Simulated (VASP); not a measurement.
A convergence study with VASP on Ir (space group Fm-3m): a few settings are varied, all else stays as given below, so the limit is that of these other settings.

```xyz
1
Lattice="0.0000 1.9104 1.9104 1.9104 0.0000 1.9104 1.9104 1.9104 0.0000" Properties=species:S:1:pos:R:3 pbc="T T T"
Ir     0.0000     0.0000     0.0000
```

Calculation: PBE GGA, VASP's PBE PAW potentials (set 64) (plane waves; VASP 6.6.1). The last row used: 300 eV cut-off, 15×15×15 Γ-centred mesh, Gaussian smearing of 0.10 eV, potentials Ir.

```json
[
 {"setting": "NBANDS = 5", "E (eV/atom)": "-8.6027", "pressure (GPa)": "18.43", "irreducible k-points": "120"},
 {"setting": "NBANDS = 6", "E (eV/atom)": "-8.8292", "pressure (GPa)": "14.58", "irreducible k-points": "120"},
 {"setting": "NBANDS = 7", "E (eV/atom)": "-8.8292", "pressure (GPa)": "14.59", "irreducible k-points": "120"},
 {"setting": "NBANDS = 8", "E (eV/atom)": "-8.8292", "pressure (GPa)": "14.59", "irreducible k-points": "120"},
 {"setting": "NBANDS = 9", "E (eV/atom)": "-8.8292", "pressure (GPa)": "14.59", "irreducible k-points": "120"},
 {"setting": "NBANDS = 11", "E (eV/atom)": "-8.8292", "pressure (GPa)": "14.58", "irreducible k-points": "120"},
 {"setting": "NBANDS = 15", "E (eV/atom)": "-8.8292", "pressure (GPa)": "14.59", "irreducible k-points": "120"},
 {"setting": "NBANDS = 21", "E (eV/atom)": "-8.8292", "pressure (GPa)": "14.58", "irreducible k-points": "120"},
 {"setting": "NBANDS = 37", "E (eV/atom)": "-8.8292", "pressure (GPa)": "14.58", "irreducible k-points": "120"}
]
```

VASP warned of too few bands at NBANDS = 5; NBANDS = 6.

Left out are rungs that failed or repeat a setting and relaxations that didn't move; long series are thinned to 24 rows.

The structure is a typed Ir crystal (space group no. 225). The cell was not relaxed at this level.
